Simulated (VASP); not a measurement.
Here is the system:

```
S2Si
1.0
   -2.77189     2.77189     4.35666
    2.77189    -2.77189     4.35666
    2.77189     2.77189    -4.35666
Si S
2 4
Direct
  0.75000   0.25000   0.50000
  0.00000   0.00000   0.00000
  0.09278   0.12500   0.46778
  0.87500   0.34278   0.96778
  0.65722   0.62500   0.53222
  0.37500   0.90722   0.03222
```

Level of theory: r2SCAN meta-GGA, VASP's PBE PAW potentials (set 64) (plane waves; VASP 6.6.1). Settings: 400 eV cut-off, 7×7×7 Γ-centred mesh, Gaussian smearing of 0.010 eV, potentials Si S.

**Question.** Estimate the energy per atom (σ→0).

**Answer.** 
- energy per atom (σ→0): -9.010 eV/atom

The absolute energy has meaning only against runs of the same code, potentials and settings.

The structure comes from a computed database's SiS2 entry (I-42d); how it stands against other phases isn't given here. It was relaxed first.
